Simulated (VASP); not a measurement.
Input:

```
CELL_PARAMETERS angstrom
      0.00000     3.02873     3.02873
      3.02873     0.00000     3.02873
      3.02873     3.02873     0.00000
ATOMIC_POSITIONS crystal
  Sn 0.00000 0.00000 0.00000
  Se 0.50000 0.50000 0.50000
```

The numbers are results of PBE GGA, VASP's PBE PAW potentials (set 64) (plane waves; VASP), not measurements. Run with 400 eV cut-off, Gaussian smearing of 0.050 eV, potentials Sn_d Se.

Unless said otherwise, spin-orbit coupling is left out, though it shifts the bands of the heavy elements here.

**Question.** Give the energies of bands 7 to 13 at the high-symmetry points, in eV from the valence-band maximum.

**Answer.** 
```tsv
band	Γ	X	U	L	W
7	-5.21	-6.09	-7.03	-8.04	-6.95
8	-2.22	-5.42	-5.03	-1.98	-4.67
9	-2.22	-3.63	-3.17	-1.98	-4.67
10	-2.22	-3.63	-2.52	-0.08	-0.90
11	4.16	3.00	3.11	0.43	1.39
12	4.16	5.16	3.47	1.18	4.64
13	4.16	5.16	5.17	1.18	4.64
```

The gap is indirect, 0.18 eV, from the valence maximum at L-W at 0.07 to the conduction minimum at L-W at 0.14.

The structure comes from a computed database's SnSe entry (Fm-3m); how it stands against other phases isn't given here. It was relaxed first.
